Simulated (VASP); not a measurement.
# YS (Fm-3m) in VASP: notebook

YS is run at these levels: PBEsol; tasks: single point.

Program: VASP 6.6.1. These are calculated values, not measurements. Logs are shortened: lines on timing, memory, paths and dates and some standing lists are left out, and cuts for length are marked.

## 1. The cell of the first run

It takes space group Fm-3m (No. 225, cubic). Conventional cell: a = 5.459 Å, b = 5.459 Å, c = 5.459 Å, α = 90.00°, β = 90.00°, γ = 90.00°. Y (site symmetry m-3m) has 6 S at 2.73 Å within 3.6 Å. S (site symmetry m-3m) has 6 Y at 2.73 Å within 3.6 Å.

## 2. Single point, PBEsol (20.34 Å³/atom)

Input file INCAR:

```
SYSTEM = YS
PREC     = Accurate       ! precision mode
ENCUT    = 520            ! plane-wave cutoff, eV
EDIFF    = 1E-6           ! SCF threshold, eV
ISMEAR   = 0              ! smearing method
SIGMA    = 0.05           ! smearing width, eV
LREAL    = .FALSE.        ! projectors in reciprocal space
LASPH    = .TRUE.         ! aspherical terms in the spheres
NELM     = 100            ! most SCF steps
ALGO     = Normal         ! electronic algorithm
ISIF     = 2              ! what is computed and relaxed
LWAVE    = .FALSE.        ! write WAVECAR
LCHARG   = .FALSE.        ! write CHGCAR
GGA      = PS             ! functional
NBANDS   = 16             ! bands
```

Input file KPOINTS:

```
Automatic mesh
0
G
  10 10 10
  0 0 0
```

Input file POSCAR:

```
YS
1.0
    0.0000000000      2.7296868199      2.7296868199
    2.7296868199      0.0000000000      2.7296868199
    2.7296868199      2.7296868199      0.0000000000
Y S
1 1
Direct
    0.5000000000      0.5000000000      0.5000000000
    0.0000000000      0.0000000000      0.0000000000
```

Potentials or basis: VASP PAW PBE potentials, release 64 (Y_sv, S).

The run is started by

```sh
cat potpaw_PBE.64/Y_sv/POTCAR potpaw_PBE.64/S/POTCAR > POTCAR
mpirun -np 1 vasp_std > vasp.out
```

OUTCAR:

```text
SYSTEM = YS
   PREC = Accurate
   ENCUT = 520
   EDIFF = 1E-6
   ISMEAR = 0
   LREAL = .FALSE.
   LASPH = .TRUE.
   NELM = 100
   ISIF = 2
   GGA = PS

 ion  position               nearest neighbor table
   1  0.500  0.500  0.500-   2 2.73   2 2.73   2 2.73   2 2.73   2 2.73   2 2.73
   2  0.000  0.000  0.000-   1 2.73   1 2.73   1 2.73   1 2.73   1 2.73   1 2.73

  LATTYP: Found a face centered cubic cell.
 ALAT       =     5.4593736398

  Lattice vectors:

 A1 = (   0.0000000000,   2.7296868199,   2.7296868199)
 A2 = (   2.7296868199,   0.0000000000,   2.7296868199)
 A3 = (   2.7296868199,   2.7296868199,   0.0000000000)

Analysis of symmetry for initial positions (statically):
=====================================================================
 Subroutine PRICEL returns:
 Original cell was already a primitive cell.

 Routine SETGRP: Setting up the symmetry group for a
 face centered cubic supercell.

 Subroutine GETGRP returns: Found 48 space group operations
 (whereof 48 operations were pure point group operations)
 out of a pool of 48 trial point group operations.

The static configuration has the point symmetry O_h .

Analysis of symmetry for dynamics (positions and initial velocities):
=====================================================================
 Subroutine PRICEL returns:
 Original cell was already a primitive cell.

 Routine SETGRP: Setting up the symmetry group for a
 face centered cubic supercell.

 Subroutine GETGRP returns: Found 48 space group operations
 (whereof 48 operations were pure point group operations)
 out of a pool of 48 trial point group operations.

The dynamic configuration has the point symmetry O_h .

 Subroutine INISYM returns: Found 48 space group operations
 (whereof 48 operations are pure point group operations),
 and found     1 'primitive' translations

----------------------------------------------------------------------------------------

                                     Primitive cell

  volume of cell :      40.6788

  direct lattice vectors                    reciprocal lattice vectors
     0.000000000  2.729686820  2.729686820    -0.183171196  0.183171196  0.183171196
     2.729686820  0.000000000  2.729686820     0.183171196 -0.183171196  0.183171196
     2.729686820  2.729686820  0.000000000     0.183171196  0.183171196 -0.183171196

  length of vectors
     3.860360122  3.860360122  3.860360122     0.317261818  0.317261818  0.317261818

  position of ions in fractional coordinates (direct lattice)
     0.500000000  0.500000000  0.500000000
     0.000000000  0.000000000  0.000000000

  ion indices of the primitive-cell ions
   primitive index   ion index
                 1           1
                 2           2

----------------------------------------------------------------------------------------

 KPOINTS: Automatic mesh

Automatic generation of k-mesh.
 Grid dimensions read from file:
 generate k-points for:   10   10   10

 Generating k-lattice:

  Cartesian coordinates                     Fractional coordinates (reciprocal lattice)
    -0.018317120  0.018317120  0.018317120     0.100000000  0.000000000  0.000000000
     0.018317120 -0.018317120  0.018317120     0.000000000  0.100000000  0.000000000
     0.018317120  0.018317120 -0.018317120     0.000000000  0.000000000  0.100000000

  Length of vectors
     0.031726182  0.031726182  0.031726182

  Shift w.r.t. Gamma in fractional coordinates (k-lattice)
     0.000000000  0.000000000  0.000000000

 Subroutine IBZKPT returns following result:
 ===========================================

 Found     47 irreducible k-points:

 Following reciprocal coordinates:
            Coordinates               Weight
  0.000000  0.000000  0.000000      1.000000
  0.100000  0.000000  0.000000      8.000000
  0.200000  0.000000  0.000000      8.000000
  0.300000  0.000000  0.000000      8.000000
  0.400000  0.000000  0.000000      8.000000
  0.500000  0.000000  0.000000      4.000000
[... 16 lines left out ...]
  0.300000  0.300000  0.000000      6.000000
  0.400000  0.300000  0.000000     24.000000
 [... further k-points ...]
   k-points           NKPTS =     47   k-points in BZ     NKDIM =     47   number of bands    NBANDS=     16
   number of dos      NEDOS =    301   number of ions     NIONS =      2
   total plane-waves  NPLWV =  27000
   dimension x,y,z NGX =    30 NGY =   30 NGZ =   30
   dimension x,y,z NGXF=    60 NGYF=   60 NGZF=   60
   ions per type =               1   1
   NGX,Y,Z   is equivalent  to a cutoff of  12.92, 12.92, 12.92 a.u.
   NGXF,Y,Z  is equivalent  to a cutoff of  25.84, 25.84, 25.84 a.u.
 SYSTEM =  YS
   PREC   = accura    normal or accurate (medium, high low for compatibility)
   ISTART =      0    job   : 0-new  1-cont  2-samecut
   ICHARG =      2    charge: 1-file 2-atom 10-const
   ISPIN  =      1    spin polarized calculation?
   LNONCOLLINEAR =      F non collinear calculations
   LSORBIT =      F    spin-orbit coupling
   LASPH  =      T    aspherical Exc in radial PAW
   ENCUT  =  520.0 eV  38.22 Ry    6.18 a.u.   7.18  7.18  7.18*2*pi/ulx,y,z
   NELM   =    100;   NELMIN=  2; NELMDL= -5     # of ELM steps
   EDIFF  = 0.1E-05   stopping-criterion for ELM
   LREAL  =      F    real-space projection
   EDIFFG = 0.1E-04   stopping-criterion for IOM
   NSW    =      0    number of steps for IOM
   IBRION =     -1    ionic relax: 0-MD 1-quasi-New 2-CG
   NFREE  =      0    steps in history (QN), initial steepest desc. (CG)
   ISIF   =      2    stress and relaxation
   ISYM   =      2    0-nonsym 1-usesym 2-fastsym
   POTIM  = 0.5000    time-step for ionic-motion
   TEBEG  =    0.0;   TEEND  =   0.0 temperature during run
   PSTRESS=    0.0 pullay stress
   NELECT =      17.0000    total number of electrons
   NUPDOWN=      -1.0000    fix difference up-down
   EMIN   =  10.00;   EMAX   =-10.00  energy-range for DOS
   EFERMI =   0.00;   METHOD = LEGACY
   ISMEAR =     0;   SIGMA  =   0.05  broadening in eV -4-tet -1-fermi 0-gaus
   EFERMI_NEDOS =   21; number of points for ismear=-14 and -15
   IALGO  =     38    algorithm
   IMIX   =      4    mixing-type and parameters
     AMIX     =   0.40;   BMIX     =  1.00
     AMIX_MAG =   1.60;   BMIX_MAG =  1.00
  volume/ion in A,a.u.               =      20.34       137.26
  Fermi-wavevector in a.u.,A,eV,Ry     =   1.223963  2.312955 20.382692  1.498086
  Thomas-Fermi vector in A             =   2.359055
   LORBIT       =      0    0 simple, 1 ext, 2 COOP (PROOUT), +10 PAW based schemes
   GGA     = PS    functional components
   LHFCALC =     F    Hartree Fock is set to
   AEXX    =    0.0000 exact exchange contribution
   IVDW    =     0    specifies the selected vdW correction
   LEPSILON=     F    determine dielectric tensor
   LRPA    =     F    only Hartree local field effects (RPA)
 non-spin polarized calculation
 Gauss-broadening in eV      SIGMA  =   0.05
  energy-cutoff  :      520.00
  volume of cell :       40.68
 maximum number of plane-waves:      1109
 NGX is ok and might be reduce to    30
   NGX = 15   NGY = 15   NGZ = 15

 number of electron      17.0000000 magnetization

 Free energy of the ion-electron system (eV)
  ---------------------------------------------------
  ext. energy  EPLUGINS =         0.00000000
  ---------------------------------------------------
  free energy    TOTEN  =       -15.46987510 eV

  energy without entropy =      -15.46828813  energy(sigma->0) =      -15.46908162

 E-fermi :   6.8747     XC(G=0): -10.7548

 val. band max:        6.8632802930   @ k =  -0.1000   0.1000   0.0000
 cond. band min:       6.9129711839   @ k =  -0.4000   0.4000   0.2000
 fundamental gap:      0.0496908910
 Fermi energy:         6.8746525791

 k-point     1 :       0.0000    0.0000    0.0000
  band No.  band energies     occupation
      1     -36.3455      2.00000
      2     -16.3054      2.00000
      3     -16.3054      2.00000
      4     -16.3054      2.00000
      5      -8.2905      2.00000
      6       3.4689      2.00000
[... 8 lines left out ...]
     15      13.6390      0.00000
     16      19.6355      0.00000

 k-point     2 :       0.1000    0.0000    0.0000
  band No.  band energies     occupation
      1     -36.3424      2.00000
      2     -16.3549      2.00000
      3     -16.3087      2.00000
      4     -16.3087      2.00000
      5      -8.1700      2.00000
      6       2.8970      2.00000
[... 8 lines left out ...]
     15      14.1166      0.00000
     16      18.6714      0.00000

 k-point     3 :       0.2000    0.0000    0.0000
  band No.  band energies     occupation
      1     -36.3343      2.00000
      2     -16.4803      2.00000
      3     -16.3176      2.00000
      4     -16.3176      2.00000
      5      -7.8469      2.00000
      6       1.7816      2.00000
[... 8 lines left out ...]
     15      15.1062      0.00000
     16      17.3567      0.00000

 k-point     4 :       0.3000    0.0000    0.0000
  band No.  band energies     occupation
      1     -36.3242      2.00000
      2     -16.6276      2.00000
      3     -16.3284      2.00000
      4     -16.3284      2.00000
      5      -7.4253      2.00000
      6       0.7095      2.00000
[... 8 lines left out ...]
     15      15.0049      0.00000
     16      15.7624      0.00000
[... 324 lines left out ...]
 k-point    22 :      -0.2000    0.2000    0.0000
  band No.  band energies     occupation
      1     -36.3208      2.00000
      2     -16.6002      2.00000
      3     -16.4084      2.00000
      4     -16.3230      2.00000
      5      -7.4016      2.00000
      6       0.6672      2.00000
[... 8 lines left out ...]
     15      14.9782      0.00000
     16      15.3986      0.00000

 k-point    23 :       0.3000    0.3000    0.0000
  band No.  band energies     occupation
      1     -36.3175      2.00000
      2     -16.5664      2.00000
      3     -16.3942      2.00000
      4     -16.3942      2.00000
      5      -7.5982      2.00000
      6       0.8114      2.00000
[... 8 lines left out ...]
     15      14.2532      0.00000
     16      15.7905      0.00000

 k-point    24 :       0.4000    0.3000    0.0000
  band No.  band energies     occupation
      1     -36.3112      2.00000
      2     -16.6130      2.00000
      3     -16.4209      2.00000
      4     -16.4080      2.00000
      5      -7.5199      2.00000
      6       0.8497      2.00000
[... 8 lines left out ...]
     15      14.1514      0.00000
     16      15.6022      0.00000

 [... further k-points ...]

------------------------ aborting loop because EDIFF is reached ----------------------------------------

  FORCE on cell =-STRESS in cart. coord.  units (eV):
  Direction    XX          YY          ZZ          XY          YZ          ZX
  --------------------------------------------------------------------------------------
  -------------------------------------------------------------------------------------
  Total       -0.0043356     -0.0043356     -0.0043356      0.0000000     -0.0000000      0.0000000
  in kB       -0.1707639     -0.1707639     -0.1707639      0.0000000     -0.0000000      0.0000000
  external PRESSURE =      -0.1707639 kB  Pullay stress =       0.0000000 kB

 VOLUME and BASIS-vectors are now :
 -----------------------------------------------------------------------------
  energy-cutoff  :      520.00
  volume of cell :       40.68
      direct lattice vectors                 reciprocal lattice vectors
     0.000000000  2.729686820  2.729686820    -0.183171196  0.183171196  0.183171196
     2.729686820  0.000000000  2.729686820     0.183171196 -0.183171196  0.183171196
     2.729686820  2.729686820  0.000000000     0.183171196  0.183171196 -0.183171196

 POSITION                                       TOTAL-FORCE (eV/Angst)
 -----------------------------------------------------------------------------------
      2.72969      2.72969      2.72969        -0.000000     -0.000000      0.000000
      0.00000      0.00000      0.00000         0.000000      0.000000      0.000000
 -----------------------------------------------------------------------------------
    total drift:                                0.000000     -0.000000      0.000000

  FREE ENERGIE OF THE ION-ELECTRON SYSTEM (eV)
  ---------------------------------------------------
  free  energy   TOTEN  =       -15.4698751041 eV

  energy  without entropy=      -15.4682881262  energy(sigma->0) =      -15.46908162
```

Wall time 44 s (1 thread of Intel Xeon 8259CL, shared host); peak memory 0.2 GiB.

What came out:

```yaml
Free_energy: -15.4699 eV
Pressure: 0.0 GPa
Band_gap_on_the_k_mesh: zero (an odd number of electrons rules out a gap without spin polarisation)
```

Levels at points of the mesh, in eV from the Fermi level:
```csv
k point,band 7,band 8,band 9,band 10,band 11,band 12
"(0.00, 0.00, 0.00)",-3.41,-3.41,-0.23,-0.23,-0.23,0.64
"(0.50, 0.00, 0.00)",-5.32,-5.32,2.02,2.75,2.84,2.84
"(0.50, 0.50, 0.00)",-4.12,-4.12,-2.44,1.92,3.25,3.90
```

Caveat: the PAW data sets were made with another functional, which shifts forces and pressure a little.

## 3. Single point, PBEsol (19.93 Å³/atom)

This run uses another cell than the first one, of 19.93 Å³/atom.

Input file INCAR:

```
SYSTEM = YS
PREC = Accurate
ENCUT = 520
EDIFF = 1E-7
ISMEAR = 0
SIGMA = 0.05
LREAL = .FALSE.
LASPH = .TRUE.
NELM = 80
ALGO = Normal
ISIF = 2
LWAVE = .FALSE.
LCHARG = .FALSE.
GGA = PS
NBANDS = 16
```

KPOINTS is that of step 2.

Input file POSCAR:

```
YS
1.0
    0.0000000000      2.7113662221      2.7113662221
    2.7113662221      0.0000000000      2.7113662221
    2.7113662221      2.7113662221      0.0000000000
Y S
1 1
Direct
    0.5000000000      0.5000000000      0.5000000000
    0.0000000000      0.0000000000      0.0000000000
```

Potentials or basis: VASP PAW PBE potentials, release 64 (Y_sv, S).

The run is started by

```sh
cat potpaw_PBE.64/Y_sv/POTCAR potpaw_PBE.64/S/POTCAR > POTCAR
mpirun -np 1 vasp_std > vasp.out
```

Wall time 47 s (1 thread of Intel Xeon 8259CL, shared host); peak memory 0.2 GiB.

Results (log left out):

```yaml
Free_energy: -15.4644 eV
Pressure: 2.1 GPa
Band_gap_on_the_k_mesh: zero (an odd number of electrons rules out a gap without spin polarisation)
```

Levels at points of the mesh, in eV from the Fermi level:
```tsv
k point	band 7	band 8	band 9	band 10	band 11	band 12
(0.00, 0.00, 0.00)	-3.39	-3.39	-0.24	-0.24	-0.24	0.65
(0.50, 0.00, 0.00)	-5.36	-5.36	2.07	2.84	2.92	2.92
(0.50, 0.50, 0.00)	-4.10	-4.10	-2.50	1.96	3.39	4.01
```

Caveat: the PAW data sets were made with another functional, which shifts forces and pressure a little.

## 4. Single point, PBEsol (20.52 Å³/atom)

This run uses another cell than the first one, of 20.52 Å³/atom.

Input file INCAR:

```
PREC = Accurate
ENCUT = 520
EDIFF = 1E-6
ISMEAR = 0
SIGMA = 0.05
LREAL = False
LASPH = True
NELM = 100
ALGO = Normal
ISIF = 2
LWAVE = False
LCHARG = True
GGA = PS
LELF = True
LVHAR = True
NBANDS = 16
```

Input file KPOINTS:

```
Automatic mesh
0
Gamma
  10 10 10
```

Input file POSCAR:

```
YS
1.0
    0.0000000000      2.7375716694      2.7375716694
    2.7375716694      0.0000000000      2.7375716694
    2.7375716694      2.7375716694      0.0000000000
Y S
1 1
Direct
    0.5000000000      0.5000000000      0.5000000000
    0.0000000000      0.0000000000      0.0000000000
```

Potentials or basis: VASP PAW PBE potentials, release 64 (Y_sv, S).

The run is started by

```sh
cat potpaw_PBE.64/Y_sv/POTCAR potpaw_PBE.64/S/POTCAR > POTCAR
mpirun -np 1 vasp_std > vasp.out
```

OUTCAR:

```text
PREC = Accurate
   ENCUT = 520
   EDIFF = 1E-6
   ISMEAR = 0
   LREAL = False
   LASPH = True
   NELM = 100
   ISIF = 2
   GGA = PS

 ion  position               nearest neighbor table
   1  0.500  0.500  0.500-   2 2.74   2 2.74   2 2.74   2 2.74   2 2.74   2 2.74
   2  0.000  0.000  0.000-   1 2.74   1 2.74   1 2.74   1 2.74   1 2.74   1 2.74

  LATTYP: Found a face centered cubic cell.
 ALAT       =     5.4751433388

  Lattice vectors:

 A1 = (   0.0000000000,   2.7375716694,   2.7375716694)
[... 643 lines left out ...]
------------------------ aborting loop because EDIFF is reached ----------------------------------------

  FORCE on cell =-STRESS in cart. coord.  units (eV):
  Direction    XX          YY          ZZ          XY          YZ          ZX
  --------------------------------------------------------------------------------------
  -------------------------------------------------------------------------------------
  Total       -0.2288778     -0.2288778     -0.2288778     -0.0000000      0.0000000     -0.0000000
  in kB       -8.9369178     -8.9369178     -8.9369178     -0.0000000      0.0000000     -0.0000000
  external PRESSURE =      -8.9369178 kB  Pullay stress =       0.0000000 kB

 VOLUME and BASIS-vectors are now :
 -----------------------------------------------------------------------------
  energy-cutoff  :      520.00
  volume of cell :       41.03
      direct lattice vectors                 reciprocal lattice vectors
     0.000000000  2.737571669  2.737571669    -0.182643620  0.182643620  0.182643620
     2.737571669  0.000000000  2.737571669     0.182643620 -0.182643620  0.182643620
     2.737571669  2.737571669  0.000000000     0.182643620  0.182643620 -0.182643620

 POSITION                                       TOTAL-FORCE (eV/Angst)
 -----------------------------------------------------------------------------------
      2.73757      2.73757      2.73757        -0.000000     -0.000000     -0.000000
      0.00000      0.00000      0.00000         0.000000      0.000000      0.000000
 -----------------------------------------------------------------------------------
    total drift:                                0.000000     -0.000000      0.000000

  FREE ENERGIE OF THE ION-ELECTRON SYSTEM (eV)
  ---------------------------------------------------
  free  energy   TOTEN  =       -15.4689170145 eV

  energy  without entropy=      -15.4673068729  energy(sigma->0) =      -15.46811194
```

OSZICAR:

```text
N       E                     dE             d eps       ncg     rms          rms(c)
DAV:   1     0.592486340176E+02    0.59249E+02   -0.77785E+03  1504   0.960E+02
DAV:   2    -0.120701448503E+02   -0.71319E+02   -0.67212E+02  2008   0.215E+02
DAV:   3    -0.161248765670E+02   -0.40547E+01   -0.40264E+01  2304   0.385E+01
DAV:   4    -0.162222966488E+02   -0.97420E-01   -0.97393E-01  1784   0.562E+00
DAV:   5    -0.162243565003E+02   -0.20599E-02   -0.20598E-02  2168   0.663E-01    0.272E+01
DAV:   6    -0.155336961487E+02    0.69066E+00   -0.91973E-01  1808   0.617E+00    0.198E+01
DAV:   7    -0.154821627367E+02    0.51533E-01   -0.41284E-01  2248   0.409E+00    0.606E+00
DAV:   8    -0.154698911899E+02    0.12272E-01   -0.86366E-02  1768   0.187E+00    0.504E-01
DAV:   9    -0.154690388962E+02    0.85229E-03   -0.67940E-03  1688   0.548E-01    0.213E-01
DAV:  10    -0.154689207608E+02    0.11814E-03   -0.36363E-04  1880   0.161E-01    0.147E-01
DAV:  11    -0.154689244612E+02   -0.37004E-05   -0.16464E-04  1976   0.896E-02    0.112E-01
DAV:  12    -0.154689169505E+02    0.75107E-05   -0.30628E-05  1808   0.414E-02    0.361E-02
DAV:  13    -0.154689170145E+02   -0.63999E-07   -0.19030E-06  1592   0.104E-02
   1 F= -.15468917E+02 E0= -.15468112E+02  d E =-.161014E-02
```

Run time: 46 s. Hardware: 1 thread of Intel Xeon 8259CL, shared host; peak memory 0.2 GiB.

Results:

```yaml
Free_energy: -15.4689 eV
Pressure: -0.9 GPa
Band_gap_on_the_k_mesh: zero (an odd number of electrons rules out a gap without spin polarisation)
```

Caveat: the PAW data sets were made with another functional, which shifts forces and pressure a little.

## 5. The runs side by side

| cell | gap on the mesh (eV) | pressure (GPa) |
| --- | --- | --- |
| a = 3.860 Å, angles 60.0°, 2 atoms | none | 0.0 |
| a = 3.834 Å, angles 60.0°, 2 atoms | none | 2.1 |
| a = 3.872 Å, angles 60.0°, 2 atoms | none | -0.9 |

Alike in all rows: task single point; level PBEsol; potentials or basis VASP PAW PBE potentials, release 64 (Y_sv, S); no spin polarisation; k mesh 10 × 10 × 10; cutoff (eV) 520; smearing gaussian 0.05 eV.

Caveats: the PAW data sets were made with another functional, which shifts forces and pressure a little.

Total energies depend on the potentials used, so only differences within one code and one set of settings carry meaning.

The gap in the log of VASP goes by the Fermi energy; the results here count the filled bands.